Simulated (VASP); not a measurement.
Method: LDA (Ceperley-Alder, Perdew-Zunger), VASP's LDA PAW potentials (set 64) (plane waves; VASP).

Input for VASP

**POSCAR**
```
CsSnI3
1.0
  5.9889992220   0.0000000000   0.0000000000
  0.0000000000   5.9889992220   0.0000000000
  0.0000000000   0.0000000000   5.9889992220
Cs Sn I
1 1 3
Direct
  0.0000000000   0.0000000000   0.0000000000
  0.5000000000   0.5000000000   0.5000000000
  0.5000000000   0.0000000000   0.5000000000
  0.0000000000   0.5000000000   0.5000000000
  0.5000000000   0.5000000000   0.0000000000
```

**KPOINTS**
```
Automatic mesh
0
Gamma
4 4 4
0 0 0
```

INCAR:
```
SYSTEM  =  CsSnI3
PREC  =  Accurate; ENCUT  =  400; LREAL  =  .FALSE.
LASPH  =  .TRUE.
EDIFF  =  1E-6; NELM  =  100; ALGO  =  Normal
LMAXMIX  =  4
ISMEAR  =  0; SIGMA  =  0.05
IBRION  =  2; NSW  =  60; ISIF  =  3
EDIFFG  =  -0.02
LWAVE  =  .FALSE.; LCHARG  =  .FALSE.
```

POTCAR, in this order: Cs_sv Sn_d I (LDA.64 set). Program: vasp_std.

What VASP printed:

**OSZICAR**
```
       N       E                     dE             d eps       ncg     rms          rms(c)
DAV:   1     0.330210679111E+03    0.33021E+03   -0.16238E+04   520   0.133E+03
DAV:   2     0.238395220199E+02   -0.30637E+03   -0.30087E+03   620   0.294E+02
DAV:   3    -0.145755657623E+02   -0.38415E+02   -0.37999E+02   614   0.116E+02
DAV:   4    -0.161390924709E+02   -0.15635E+01   -0.15603E+01   678   0.280E+01
DAV:   5    -0.161845268549E+02   -0.45434E-01   -0.45420E-01   758   0.438E+00    0.542E+00
DAV:   6    -0.160199193559E+02    0.16461E+00   -0.29777E-01   706   0.318E+00    0.354E+00
DAV:   7    -0.159956060586E+02    0.24313E-01   -0.23448E-01   708   0.219E+00    0.707E-01
DAV:   8    -0.159923370255E+02    0.32690E-02   -0.40227E-02   606   0.136E+00    0.249E-01
DAV:   9    -0.159922840348E+02    0.52991E-04   -0.15852E-03   716   0.261E-01    0.109E-01
DAV:  10    -0.159922684570E+02    0.15578E-04   -0.47502E-04   652   0.146E-01    0.501E-02
DAV:  11    -0.159922557513E+02    0.12706E-04   -0.10770E-04   672   0.703E-02    0.883E-03
DAV:  12    -0.159922557025E+02    0.48835E-07   -0.11645E-05   646   0.220E-02    0.942E-03
DAV:  13    -0.159922557404E+02   -0.37865E-07   -0.34132E-07   426   0.382E-03
   1 F= -.15992256E+02 E0= -.15991653E+02  d E =-.159923E+02
       N       E                     dE             d eps       ncg     rms          rms(c)
DAV:   1    -0.162231120528E+02   -0.23086E+00   -0.47447E+00   646   0.206E+01    0.251E+00
DAV:   2    -0.160514613843E+02    0.17165E+00   -0.30865E-01   650   0.513E+00    0.108E+00
DAV:   3    -0.160086354976E+02    0.42826E-01   -0.12428E-01   694   0.291E+00    0.389E-01
DAV:   4    -0.160069809311E+02    0.16546E-02   -0.33471E-03   584   0.391E-01    0.342E-01
DAV:   5    -0.160061751265E+02    0.80580E-03   -0.12457E-03   772   0.277E-01    0.853E-02
DAV:   6    -0.160061408532E+02    0.34273E-04   -0.22763E-04   634   0.144E-01    0.154E-02
DAV:   7    -0.160061397150E+02    0.11382E-05   -0.85612E-06   612   0.164E-02    0.956E-03
DAV:   8    -0.160061398183E+02   -0.10329E-06   -0.10742E-06   336   0.649E-03
   2 F= -.16006140E+02 E0= -.16005537E+02  d E =-.138841E-01
```

**OUTCAR**
```
------------------------ aborting loop because EDIFF is reached ----------------------------------------
  FORCE on cell =-STRESS in cart. coord.  units (eV):
  Direction    XX          YY          ZZ          XY          YZ          ZX
  --------------------------------------------------------------------------------------
  Total        0.0991073      0.0991073      0.0991073      0.0000000     -0.0000000      0.0000000
  in kB        0.7195704      0.7195704      0.7195704      0.0000000     -0.0000000      0.0000000
  external PRESSURE =       0.7195704 kB  Pullay stress =       0.0000000 kB
  volume of cell :      220.67
      direct lattice vectors                 reciprocal lattice vectors
     6.042930584 -0.000000000 -0.000000000     0.165482622 -0.000000000 -0.000000000
     0.000000000  6.042930584 -0.000000000     0.000000000  0.165482622 -0.000000000
     0.000000000  0.000000000  6.042930584     0.000000000  0.000000000  0.165482622
 POSITION                                       TOTAL-FORCE (eV/Angst)
 -----------------------------------------------------------------------------------
      0.00000      0.00000      0.00000        -0.000000      0.000000      0.000000
      3.02147      3.02147      3.02147        -0.000000      0.000000      0.000000
      3.02147     -0.00000      3.02147         0.000000      0.000000      0.000000
      0.00000      3.02147      3.02147        -0.000000      0.000000      0.000000
      3.02147      3.02147     -0.00000         0.000000      0.000000      0.000000
 -----------------------------------------------------------------------------------
    total drift:                               -0.000000      0.000000     -0.000000
  FREE ENERGIE OF THE ION-ELECTRON SYSTEM (eV)
  ---------------------------------------------------
  free  energy   TOTEN  =       -16.0061398183 eV

  energy  without entropy=      -16.0049332683  energy(sigma->0) =      -16.00553654

 reached required accuracy - stopping structural energy minimisation
```
(Selected blocks of OUTCAR.)

File CONTCAR:
```
CsSnI3
   1.00000000000000
     6.0429305844760020   -0.0000000000000000   -0.0000000000000000
     0.0000000000000000    6.0429305844760020   -0.0000000000000000
     0.0000000000000000    0.0000000000000000    6.0429305844760020
  Cs              Sn              I
     1     1     3
Direct
     0.0000000000000000    0.0000000000000000    0.0000000000000000
     0.5000000000000000    0.5000000000000000    0.5000000000000000
     0.5000000000000000    0.0000000000000000    0.5000000000000000
     0.0000000000000000    0.5000000000000000    0.5000000000000000
     0.5000000000000000    0.5000000000000000    0.0000000000000000
```

File OUTCAR:
```
 val. band max:        2.8817355374   @ k =   0.5000   0.5000   0.2500

 cond. band min:       3.5859416680   @ k =   0.5000   0.5000   0.5000


 Fermi energy:         3.5707004996

 k-point     1 :       0.0000    0.0000    0.0000
  band No.  band energies     occupation
      1     -18.8647      2.00000
      2     -18.6301      2.00000
      3     -18.6301      2.00000
      4     -18.5928      2.00000
      5     -18.5928      2.00000
      6     -18.5928      2.00000
      7     -10.3197      2.00000
      8      -9.4075      2.00000
      9      -9.4075      2.00000
     10      -5.6785      2.00000
     11      -5.6785      2.00000
     12      -5.6785      2.00000
     13      -2.8861      2.00000
     14      -1.7745      2.00000
     15      -1.7745      2.00000
     16      -1.7745      2.00000
     17       0.8603      2.00000
     18       0.8603      2.00000
     19       0.8603      2.00000
     20       1.0706      2.00000
     21       1.0706      2.00000
     22       1.0706      2.00000
     23       5.2181      0.00000
     24       6.0553      0.00000
     25       6.0553      0.00000
     26       6.4585      0.00000

 k-point     2 :       0.2500    0.0000    0.0000
  band No.  band energies     occupation
      1     -18.8643      2.00000
      2     -18.6301      2.00000
      3     -18.6288      2.00000
      4     -18.5929      2.00000
      5     -18.5929      2.00000
      6     -18.5928      2.00000
      7     -10.2271      2.00000
      8      -9.5303      2.00000
      9      -9.4052      2.00000
     10      -5.6722      2.00000
     11      -5.6722      2.00000
     12      -5.6614      2.00000
     13      -3.6008      2.00000
     14      -1.7174      2.00000
     15      -1.7174      2.00000
     16      -0.5894      2.00000
     17       0.7303      2.00000
     18       0.7303      2.00000
     19       0.7443      2.00000
     20       0.9710      2.00000
     21       0.9710      2.00000
     22       1.0733      2.00000
...
```

Energy and stress use the plane-wave basis of the starting cell. Unless said otherwise, spin-orbit coupling is left out, though it shifts the bands of the heavy elements here. The band edges printed above don't bound a gap: at k = (0.5, 0.5, 0.5) three degenerate bands at 3.5859 eV are partly filled, so at this level the cubic cell has no gap.

The compound is CsSnI3 in the cubic perovskite structure, the ideal cubic form; the compound distorts at low or room temperature. This run relaxes it. Symmetry was kept, so distortions that lower it aren't found. The start is the result of an earlier pass.
